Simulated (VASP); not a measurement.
# VCoO4 (P2/c) in VASP: single point with PBE+U

Aim: the single point of VCoO4 with PBE+U.

All numbers are computed with VASP 6.6.1; they aren't measurements. Logs are shortened: lines on timing, memory, paths and dates and some standing lists are left out, and cuts for length are marked.

## (1) The cell of the first run

Symmetry: P2/c, No. 13, monoclinic system. Conventional cell: a = 4.560 Å, b = 5.564 Å, c = 4.810 Å, α = 90.00°, β = 90.52°, γ = 90.00°. V (site symmetry 2) has 6 O at 1.74 to 2.11 Å within 2.3 Å. Within 2.6 Å of Co (site symmetry 2) lie 6 O at 1.98 to 2.11 Å. O (site symmetry 1) has 2 V at 1.85 to 2.11 Å and 1 Co at 1.98 Å and 1 O at 2.39 Å within 2.5 Å. Within 2.3 Å of O (site symmetry 1) lie 1 V at 1.74 Å and 2 Co at 2.06 to 2.11 Å.

## (2) Single point, PBE+U, collinear spin, ferromagnetic start

Input file INCAR:

```
SYSTEM = VCoO4
  PREC = Accurate
  ENCUT = 520
  EDIFF = 1E-6
  ISMEAR = -1
  SIGMA = 0.0177
  LREAL = .FALSE.
  LASPH = .TRUE.
  NELM = 150
  ALGO = Normal
  ISIF = 2
  LWAVE = .FALSE.
  LCHARG = .TRUE.
  ISPIN = 2
  MAGMOM = 0.1 0.1 3.12 3.12 0.23 0.23 0.23 0.23 0.17 0.17 0.17 0.17
  LORBIT = 11
  LMAXMIX = 4
  LDAU = .TRUE.
  LDAUTYPE = 2
  LDAUL = 2 2 -1
  LDAUU = 3.88 2.06 0
  LDAUJ = 0 0 0
  LDAUPRINT = 1
  GGA = PE
  LELF = .TRUE.
  LVHAR = .TRUE.
  ISYM = 0
  NBANDS = 62
```

Input file KPOINTS:

```
regular mesh
0
G
  4 3 4
  0 0 0
```

Input file POSCAR:

```
VCoO4
1.0
    4.5597117100      0.0000000000      0.0000000000
    0.0000000000      5.5640652500      0.0000000000
   -0.0437399400      0.0000000000      4.8101149700
V Co O
2 2 8
Direct
    0.0000000000      0.1850000000      0.2500000000
    0.0000000000      0.8150000000      0.7500000000
    0.5000000000      0.6733800000      0.2500000000
    0.5000000000      0.3266200000      0.7500000000
    0.2179000000      0.8928000000      0.0646000000
    0.7821000000      0.8928000000      0.4354000000
    0.7821000000      0.1072000000      0.9354000000
    0.2179000000      0.1072000000      0.5646000000
    0.2551000000      0.3772000000      0.1021000000
    0.7449000000      0.3772000000      0.3979000000
    0.7449000000      0.6228000000      0.8979000000
    0.2551000000      0.6228000000      0.6021000000
```

Potentials or basis: VASP PAW PBE potentials, release 64 (V_sv, Co, O).

Launch:

```sh
$ cat potpaw_PBE.64/V_sv/POTCAR potpaw_PBE.64/Co/POTCAR potpaw_PBE.64/O/POTCAR > POTCAR
$ mpirun -np 1 vasp_std > vasp.out
```

OUTCAR:

```text
SYSTEM = VCoO4
   PREC = Accurate
   ENCUT = 520
   EDIFF = 1E-6
   ISMEAR = -1
   LREAL = .FALSE.
   LASPH = .TRUE.
   NELM = 150
   ISIF = 2
   ISPIN = 2
   LORBIT = 11
   GGA = PE
   ISYM = 0

 ion  position               nearest neighbor table
   1  0.000  0.185  0.250-   9 1.74  10 1.74   7 1.85   8 1.85   5 2.11   6 2.11
   2  0.000  0.815  0.750-  11 1.74  12 1.74   5 1.85   6 1.85   7 2.11   8 2.11
   3  0.500  0.673  0.250-   5 1.98   6 1.98  11 2.06  12 2.06   9 2.11  10 2.11   4 3.08   4 3.08

   4  0.500  0.327  0.750-   7 1.98   8 1.98   9 2.06  10 2.06  11 2.11  12 2.11   3 3.08   3 3.08

   5  0.218  0.893  0.065-   2 1.85   3 1.98   1 2.11
   6  0.782  0.893  0.435-   2 1.85   3 1.98   1 2.11
   7  0.782  0.107  0.935-   1 1.85   4 1.98   2 2.11
   8  0.218  0.107  0.565-   1 1.85   4 1.98   2 2.11
   9  0.255  0.377  0.102-   1 1.74   4 2.06   3 2.11
  10  0.745  0.377  0.398-   1 1.74   4 2.06   3 2.11
  11  0.745  0.623  0.898-   2 1.74   3 2.06   4 2.11
  12  0.255  0.623  0.602-   2 1.74   3 2.06   4 2.11

IMPORTANT INFORMATION: All symmetrisations will be switched off!
NOSYMM: (Re-)initialisation of all symmetry stuff for point group C_1.

----------------------------------------------------------------------------------------

                                     Primitive cell

  volume of cell :     122.0352

  direct lattice vectors                    reciprocal lattice vectors
     4.559711710  0.000000000  0.000000000     0.219312111  0.000000000  0.001994276
     0.000000000  5.564065250  0.000000000     0.000000000  0.179724708  0.000000000
    -0.043739940  0.000000000  4.810114970     0.000000000  0.000000000  0.207895239

  length of vectors
     4.559711710  5.564065250  4.810313837     0.219321178  0.179724708  0.207895239

  position of ions in fractional coordinates (direct lattice)
     0.000000000  0.185000000  0.250000000
     0.000000000  0.815000000  0.750000000
     0.500000000  0.673380000  0.250000000
     0.500000000  0.326620000  0.750000000
     0.217900000  0.892800000  0.064600000
     0.782100000  0.892800000  0.435400000
     0.782100000  0.107200000  0.935400000
     0.217900000  0.107200000  0.564600000
     0.255100000  0.377200000  0.102100000
     0.744900000  0.377200000  0.397900000
     0.744900000  0.622800000  0.897900000
     0.255100000  0.622800000  0.602100000

  ion indices of the primitive-cell ions
   primitive index   ion index
                 1           1
                 2           2
                 3           3
                 4           4
                 5           5
                 6           6
                 7           7
                 8           8
                 9           9
                10          10
                11          11
                12          12

----------------------------------------------------------------------------------------

 KPOINTS: regular mesh

Automatic generation of k-mesh.
 Grid dimensions read from file:
 generate k-points for:    4    3    4

 Generating k-lattice:

  Cartesian coordinates                     Fractional coordinates (reciprocal lattice)
     0.054828028  0.000000000  0.000498569     0.250000000  0.000000000  0.000000000
     0.000000000  0.059908236  0.000000000     0.000000000  0.333333333  0.000000000
     0.000000000  0.000000000  0.051973810     0.000000000  0.000000000  0.250000000

  Length of vectors
     0.054830294  0.059908236  0.051973810

  Shift w.r.t. Gamma in fractional coordinates (k-lattice)
     0.000000000  0.000000000  0.000000000

 Subroutine IBZKPT returns following result:
 ===========================================

 Found     26 irreducible k-points:

 Following reciprocal coordinates:
            Coordinates               Weight
  0.000000  0.000000  0.000000      1.000000
  0.250000  0.000000  0.000000      2.000000
  0.500000  0.000000  0.000000      1.000000
  0.000000  0.333333  0.000000      2.000000
  0.250000  0.333333  0.000000      2.000000
 -0.250000  0.333333  0.000000      2.000000
[... 16 lines left out ...]
  0.000000  0.333333  0.500000      2.000000
[... 18 lines left out ...]
   ENCUT  =  520.0 eV  38.22 Ry    6.18 a.u.   8.48 10.35  8.94*2*pi/ulx,y,z
   NELM   =    150;   NELMIN=  2; NELMDL= -5     # of ELM steps
   EDIFF  = 0.1E-05   stopping-criterion for ELM
   LREAL  =      F    real-space projection
   EDIFFG = 0.1E-04   stopping-criterion for IOM
   NSW    =      0    number of steps for IOM
   IBRION =     -1    ionic relax: 0-MD 1-quasi-New 2-CG
   NFREE  =      0    steps in history (QN), initial steepest desc. (CG)
   ISIF   =      2    stress and relaxation
   ISYM   =      0    0-nonsym 1-usesym 2-fastsym
   POTIM  = 0.5000    time-step for ionic-motion
   TEBEG  =    0.0;   TEEND  =   0.0 temperature during run
   PSTRESS=    0.0 pullay stress
   NELECT =      92.0000    total number of electrons
   NUPDOWN=      -1.0000    fix difference up-down
   EMIN   =  10.00;   EMAX   =-10.00  energy-range for DOS
   EFERMI =   0.00;   METHOD = LEGACY
   ISMEAR =    -1;   SIGMA  =   0.02  broadening in eV -4-tet -1-fermi 0-gaus
   EFERMI_NEDOS =   21; number of points for ismear=-14 and -15
   IALGO  =     38    algorithm
   IMIX   =      4    mixing-type and parameters
     AMIX     =   0.40;   BMIX     =  1.00
     AMIX_MAG =   1.60;   BMIX_MAG =  1.00
  volume/ion in A,a.u.               =      10.17        68.63
  Fermi-wavevector in a.u.,A,eV,Ry     =   1.489964  2.815624 30.204832  2.219993
  Thomas-Fermi vector in A             =   2.602806
   LORBIT       =     11    0 simple, 1 ext, 2 COOP (PROOUT), +10 PAW based schemes
 LDA+U is selected, type is set to LDAUTYPE =  2
   angular momentum for each species LDAUL =     2    2   -1
   U (eV)           for each species LDAUU =   3.9  2.1  0.0
   J (eV)           for each species LDAUJ =   0.0  0.0  0.0
   GGA     = PE    functional components
   LHFCALC =     F    Hartree Fock is set to
   AEXX    =    0.0000 exact exchange contribution
   IVDW    =     0    specifies the selected vdW correction
   LEPSILON=     F    determine dielectric tensor
   LRPA    =     F    only Hartree local field effects (RPA)
 spin polarized calculation
  energy-cutoff  :      520.00
  volume of cell :      122.04
 maximum number of plane-waves:      3322
 NGX is ok and might be reduce to    36
   NGX = 17   NGY = 21   NGZ = 17

atom =   1  type =  1  l = 2

 onsite density matrix

spin component  1
[... 116 lines left out ...]
  o =  0.1360  v =  0.0000  0.0000  0.0000  0.0000  0.0000 -0.0002  0.0008 -0.8988 -0.2638 -0.3502      0.0000  0.0000  0.0000  0.0000  0.0000  0.0000  0.0000  0.0000  0.0000  0.0000
  o =  0.2135  v =  0.0000  0.0000  0.0000  0.0000  0.0000 -0.0000  0.0003 -0.2254 -0.4072  0.8851      0.0000  0.0000  0.0000  0.0000  0.0000  0.0000  0.0000  0.0000  0.0000  0.0000
  o =  0.3367  v =  0.0000  0.0000  0.0000  0.0000  0.0000  0.8561  0.5166 -0.0063  0.0152  0.0053      0.0000  0.0000  0.0000  0.0000  0.0000  0.0000  0.0000  0.0000  0.0000  0.0000
  o =  0.3412  v =  0.0000  0.0000  0.0000  0.0000  0.0000 -0.0147 -0.0090 -0.3760  0.8743  0.3065      0.0000  0.0000  0.0000  0.0000  0.0000  0.0000  0.0000  0.0000  0.0000  0.0000
  o =  0.9508  v =  0.0000  0.0000  0.0000  0.0000  0.0000 -0.5167  0.8562  0.0007  0.0004  0.0001      0.0000  0.0000  0.0000  0.0000  0.0000  0.0000  0.0000  0.0000  0.0000  0.0000
  o =  0.9676  v = -0.5598  0.8286 -0.0043 -0.0023  0.0011  0.0000  0.0000  0.0000  0.0000  0.0000      0.0000  0.0000  0.0000  0.0000  0.0000  0.0000  0.0000  0.0000  0.0000  0.0000
  o =  0.9713  v = -0.0029  0.0041  0.8522  0.4297 -0.2984  0.0000  0.0000  0.0000  0.0000  0.0000      0.0000  0.0000  0.0000  0.0000  0.0000  0.0000  0.0000  0.0000  0.0000  0.0000
  o =  0.9746  v = -0.0002  0.0003  0.1724  0.3077  0.9357  0.0000  0.0000  0.0000  0.0000  0.0000      0.0000  0.0000  0.0000  0.0000  0.0000  0.0000  0.0000  0.0000  0.0000  0.0000
  o =  1.0084  v =  0.0050  0.0034 -0.4939  0.8489 -0.1882  0.0000  0.0000  0.0000  0.0000  0.0000      0.0000  0.0000  0.0000  0.0000  0.0000  0.0000  0.0000  0.0000  0.0000  0.0000
  o =  1.0094  v = -0.8286 -0.5598 -0.0031  0.0051 -0.0011  0.0000  0.0000  0.0000  0.0000  0.0000      0.0000  0.0000  0.0000  0.0000  0.0000  0.0000  0.0000  0.0000  0.0000  0.0000

 number of electron      91.9999984 magnetization       7.9999388

 Free energy of the ion-electron system (eV)
  ---------------------------------------------------
  ext. energy  EPLUGINS =         0.00000000
  ---------------------------------------------------
  free energy    TOTEN  =       -80.76840919 eV

  energy without entropy =      -80.76837768  energy(sigma->0) =      -80.76839343

 E-fermi :   4.5362     XC(G=0): -11.4699

 val. band max:        4.4472167524   @ k =   0.0000   0.0000   0.0000
 cond. band min:       4.6307979921   @ k =   0.0000   0.0000   0.0000
 fundamental gap:      0.1835812397
 Fermi energy:         4.5362330946

 spin component 1

 k-point     1 :       0.0000    0.0000    0.0000
  band No.  band energies     occupation
      1     -61.2666      1.00000
      2     -61.2578      1.00000
      3     -35.1625      1.00000
      4     -35.1578      1.00000
      5     -35.1097      1.00000
      6     -35.1085      1.00000
[... 2921 lines left out ...]
     57       8.6362      0.00000
     58       9.0686      0.00000

 [... further k-points ...]

 [bands above 58 left out]

------------------------ aborting loop because EDIFF is reached ----------------------------------------

  FORCE on cell =-STRESS in cart. coord.  units (eV):
  Direction    XX          YY          ZZ          XY          YZ          ZX
  --------------------------------------------------------------------------------------
  -------------------------------------------------------------------------------------
  Total        1.0115715     -0.2376589      2.8503944     -0.0002051     -0.0002002     -0.5158051
  in kB       13.2807346     -3.1201801     37.4223000     -0.0026923     -0.0026283     -6.7719100
  external PRESSURE =      15.8609515 kB  Pullay stress =       0.0000000 kB

 VOLUME and BASIS-vectors are now :
 -----------------------------------------------------------------------------
  energy-cutoff  :      520.00
  volume of cell :      122.04
      direct lattice vectors                 reciprocal lattice vectors
     4.559711710  0.000000000  0.000000000     0.219312111  0.000000000  0.001994276
     0.000000000  5.564065250  0.000000000     0.000000000  0.179724708  0.000000000
    -0.043739940  0.000000000  4.810114970     0.000000000  0.000000000  0.207895239

 POSITION                                       TOTAL-FORCE (eV/Angst)
 -----------------------------------------------------------------------------------
     -0.01093      1.02935      1.20253         0.000152     -1.005649      0.000450
     -0.03280      4.53471      3.60759         0.000195      1.005723      0.000533
      2.26892      3.74673      1.20253         0.000517      0.585982      0.000192
      2.24705      1.81733      3.60759         0.000464     -0.585957      0.000162
      0.99074      4.96760      0.31073         0.809018     -0.748081      0.718327
      3.54711      4.96760      2.09432        -0.810089     -0.748650     -0.719124
      3.52524      0.59647      4.49938        -0.810054      0.748669     -0.719160
      0.96887      0.59647      2.71579         0.809095      0.748153      0.718440
      1.15872      2.09877      0.49111         0.797657      0.568407     -0.554820
      3.37913      2.09877      1.91394        -0.797307      0.567817      0.554942
      3.35726      3.46530      4.31900        -0.797350     -0.567930      0.554794
      1.13685      3.46530      2.89617         0.797701     -0.568485     -0.554735
 -----------------------------------------------------------------------------------
    total drift:                               -0.000064     -0.000028     -0.000005

  FREE ENERGIE OF THE ION-ELECTRON SYSTEM (eV)
  ---------------------------------------------------
  free  energy   TOTEN  =       -80.7684091861 eV

  energy  without entropy=      -80.7683776825  energy(sigma->0) =      -80.76839343

 total charge

# of ion       s       p       d       tot
------------------------------------------
    1        2.358   6.424   2.883  11.666
    2        2.358   6.424   2.883  11.666
    3        0.337   0.443   6.887   7.667
    4        0.337   0.443   6.887   7.667
    5        1.576   3.433   0.000   5.008
    6        1.576   3.433   0.000   5.008
    7        1.576   3.433   0.000   5.008
    8        1.576   3.433   0.000   5.008
    9        1.580   3.438   0.000   5.019
   10        1.580   3.438   0.000   5.019
   11        1.580   3.438   0.000   5.019
   12        1.580   3.438   0.000   5.019
--------------------------------------------------
tot         18.014  41.218  19.540  78.772

 magnetization (x)

# of ion       s       p       d       tot
------------------------------------------
    1        0.005   0.010   0.100   0.116
    2        0.005   0.010   0.100   0.116
    3        0.010   0.015   2.953   2.978
    4        0.010   0.015   2.953   2.978
    5        0.008   0.209   0.000   0.217
    6        0.008   0.209   0.000   0.217
    7        0.008   0.209   0.000   0.217
    8        0.008   0.209   0.000   0.217
    9        0.011   0.156   0.000   0.166
   10        0.011   0.156   0.000   0.166
   11        0.011   0.156   0.000   0.166
   12        0.011   0.156   0.000   0.166
--------------------------------------------------
tot          0.104   1.511   6.107   7.721
```

It took 8.8 min on 1 thread of Intel Xeon Platinum 8488C (Sapphire Rapids), shared host; peak memory 0.44 GiB.

Results:

* Free energy: -80.7684 eV
* Pressure: 1.6 GPa
* Largest force: 1.317 eV/Å
* Band gap on the k mesh: 0.18 eV
* Net moment: 8.00 μB per cell
* Site moments: V +0.12; Co +2.98; O +0.22, +0.17 (each value once) μB
* Valence electrons inside the program's atomic spheres: V 11.67; Co 7.67; O 5.01, 5.02 (each value once)

Forces on the atoms (eV/Å):
```
V    0.000 -1.006  0.000
V    0.000  1.006  0.001
Co   0.001  0.586  0.000
Co   0.000 -0.586  0.000
O    0.809 -0.748  0.718
O   -0.810 -0.749 -0.719
O   -0.810  0.749 -0.719
O    0.809  0.748  0.718
O    0.798  0.568 -0.555
O   -0.797  0.568  0.555
O   -0.797 -0.568  0.555
O    0.798 -0.568 -0.555
```

Levels at points of the mesh, in eV from the valence-band top:
Spin up:
| k point | band 47 | band 48 | band 49 | band 50 | band 51 | band 52 | band 53 | band 54 |
| --- | --- | --- | --- | --- | --- | --- | --- | --- |
| (0.00, 0.00, 0.00) | -1.03 | -0.70 | -0.62 | -0.35 | 2.27 | 2.44 | 2.46 | 2.49 |
| (0.50, 0.00, 0.00) | -0.81 | -0.58 | -0.45 | -0.29 | 2.29 | 2.30 | 2.37 | 2.59 |
| (0.00, 0.00, 0.50) | -0.80 | -0.80 | -0.20 | -0.20 | 2.38 | 2.38 | 2.45 | 2.45 |
| (0.50, 0.00, 0.50) | -0.64 | -0.64 | -0.55 | -0.55 | 2.40 | 2.40 | 2.51 | 2.51 |
Spin down:
```
           k point  band 38  band 39  band 40  band 41  band 42  band 43  band 44  band 45  band 46  band 47
(0.00, 0.00, 0.00)    -1.30    -1.06    -0.80    -0.32     0.00     0.18     0.26     0.59     0.69     0.93
(0.50, 0.00, 0.00)    -1.51    -0.83    -0.80    -0.72    -0.32     0.43     0.44     0.73     0.83     1.17
(0.00, 0.00, 0.50)    -1.34    -0.91    -0.91    -0.66    -0.66     0.33     0.33     0.64     0.64     1.38
(0.50, 0.00, 0.50)    -1.30    -1.01    -1.01    -0.76    -0.76     0.31     0.31     0.84     0.84     1.35
```

Eigenvalues of the final occupation matrices:
| site | spin | trace | eigenvalues |
| --- | --- | --- | --- |
| site 1 d | 1 | 1.51 | 0.22 0.24 0.25 0.40 0.41 |
| site 1 d | 2 | 1.41 | 0.19 0.21 0.24 0.38 0.39 |
| site 2 d | 1 | 1.51 | 0.22 0.24 0.25 0.40 0.41 |
| site 2 d | 2 | 1.41 | 0.19 0.21 0.24 0.38 0.39 |
| site 3 d | 1 | 4.93 | 0.97 0.97 0.97 1.01 1.01 |
| site 3 d | 2 | 1.98 | 0.14 0.21 0.34 0.34 0.95 |
| site 4 d | 1 | 4.93 | 0.97 0.97 0.97 1.01 1.01 |
| site 4 d | 2 | 1.98 | 0.14 0.21 0.34 0.34 0.95 |

Caveat: forces of over 1 eV/Å act on the atoms, so gaps and moduli don't describe the material at rest.
